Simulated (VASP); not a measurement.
# Mesh, vacuum, cutoff and functional for Na(111)

Aim: find which settings matter for a slab model of Na(111), and what they cost.

Program: VASP 6.6.1. Level of theory: PBE; plane waves and PAW (Na), in the first sound run; inputs show where later runs differ. Results are calculated unless marked as measured.

## Step 1: Set-up

The cell holds 11 atoms: 11 Na. Its edges and angles: a = 5.982 Å, b = 5.982 Å, c = 30.211 Å, α = 90.0°, β = 90.0°, γ = 60.0°. Vacuum lies along c.

## Step 2: The base run

The base run sets the number that all others are held against.

Contents of INCAR:

```
SYSTEM = Na
PREC = Normal
ENCUT = 350
EDIFF = 1E-06
NELM = 120
ISMEAR = 1
SIGMA = 0.1
LREAL = .FALSE.
ALGO = Normal
GGA = PE
NBANDS = 16
LORBIT = 11
LWAVE = .FALSE.
LCHARG = .FALSE.
KPAR = 4
IDIPOL = 3
LDIPOL = .TRUE.
DIPOL = 0.5 0.5 0.5
LVHAR = .TRUE.
LVACPOTAV = .TRUE.
NEDOS = 1500
```

Contents of POSCAR:

```
Na
1.0
    5.9821233688      0.0000000000      0.0000000000
    2.9910616844      5.1806708060      0.0000000000
    0.0000000000      0.0000000000     30.2109581934
Na
11
Direct
    0.6666666667      0.6666666667      0.2979051489
    0.0000000000      0.0000000000      0.3383241191
    0.3333333333      0.3333333333      0.3787430894
    0.6666666667      0.6666666667      0.4191620596
    0.0000000000      0.0000000000      0.4595810298
    0.3333333333      0.3333333333      0.5000000000
    0.6666666667      0.6666666667      0.5404189702
    0.0000000000      0.0000000000      0.5808379404
    0.3333333333      0.3333333333      0.6212569106
    0.6666666667      0.6666666667      0.6616758809
    0.0000000000      0.0000000000      0.7020948511
```

Contents of KPOINTS:

```
Automatic mesh
0
Gamma
6 6 1
0 0 0
```

The projector-augmented-wave data sets are Na (PBE family, release 64).

On the command line:

```sh
mpirun -np 4 vasp_std
```

Planned after this: another mesh, mesh points along a 3, k-mesh 3×3×1; another mesh, mesh points along a 3, k-mesh 3×3×1 (run 2); another mesh, mesh points along a 9, k-mesh 9×9×1; the series together; another vacuum, vacuum width 5; another vacuum, vacuum width 8; another vacuum, vacuum width 24; side by side; A lower cutoff, ENCUT 210; A lower cutoff, ENCUT 280; another smearing width, SIGMA 0.02; another smearing width, SIGMA 0.4; cost and result by level; another level, functional LDA, disp none; another level, functional PBEsol, disp none; another level, functional RPBE, disp none; another level, functional optB88-vdW, disp nonlocal; another level, functional r2SCAN, disp none; all runs together.

What does the calculation give for the highest filled level below the vacuum?

The base run puts the highest filled level 2.47 eV below the vacuum at the upper face. Among the meshes tried the largest shift is 0.24 eV (mesh 3 x 3, at 0.38 times the cost). The vacuum widths shift it by about 0.01 eV or less. The lower cutoffs shift it by about 0.01 eV or less. Among the smearing widths the largest shift is 0.09 eV (smearing 0.4 eV, at 0.93 times the cost). With vacuum 5 A and vacuum 8 A no flat vacuum forms, so no level is given there, and the line on vacuum widths holds for the others alone. The densest mesh still moves the level by 0.10 eV, so the base mesh is converged no better than that. The functionals span 0.22 eV, from RPBE to optB88-vdW. The program warns that it found no field-free region at its default tolerance, also in runs whose level could not be checked against a flat part of the potential; that adds doubt to those levels. The thickness of the slab was not varied, and the small cell can't reconstruct.

* highest filled level below the vacuum: 2.47 eV

Costs come from a shared host, and the base run also writes a finer density of states, so small ratios mean little. All runs hold the atoms as cut and share one family of PAW data sets, so relaxation and each functional's own lattice are left out. LASPH is on in the runs with optB88-vdW and r2SCAN and off in those with LDA, PBE, PBEsol and RPBE, so these rows differ in more than the functional.

Measured cost of this study's runs, whether or not they are used above (VASP, SCF, Na, 11 atoms), all on 4 MPI ranks of Intel Xeon Platinum 8259CL at 2.50GHz (Skylake/Cascade Lake), shared host:

| level | k-mesh | cutoff | runs | wall time |
| --- | --- | --- | --- | --- |
| PBE | 6×6×1 | 350 eV | 6 | 12 to 31 s each |
| PBE | 3×3×1 | 350 eV | 2 | 11 s each |
| PBE | 9×9×1 | 350 eV | 1 | 35 s |
| PBE | 6×6×1 | 210 eV | 1 | 13 s |
| PBE | 6×6×1 | 280 eV | 1 | 13 s |
| LDA | 6×6×1 | 350 eV | 1 | 20 s |
| PBEsol | 6×6×1 | 350 eV | 1 | 26 s |
| RPBE | 6×6×1 | 350 eV | 1 | 27 s |
| optB88-vdW | 6×6×1 | 350 eV | 1 | 4.4 min |
| r2SCAN | 6×6×1 | 350 eV | 1 | 72 s |

[Lines on the potential files, build, host, timing and source positions are cut from VASP's logs without a mark.]

[Logs are printed without paths, hosts, clocks, repeated set-up lines and the standing remarks that a program may print on its own settings, such as how far it seeks lower states.]

[Hosts, paths, dates, database ids (printed as entryN), source tags and the programs' standing remarks are cut or masked in the printed files.]

[Runs that stopped without an error message from VASP are left out.]

[In band tables of VASP the shares of atoms and orbitals are scaled to a sum of 1 inside the atoms' spheres.]
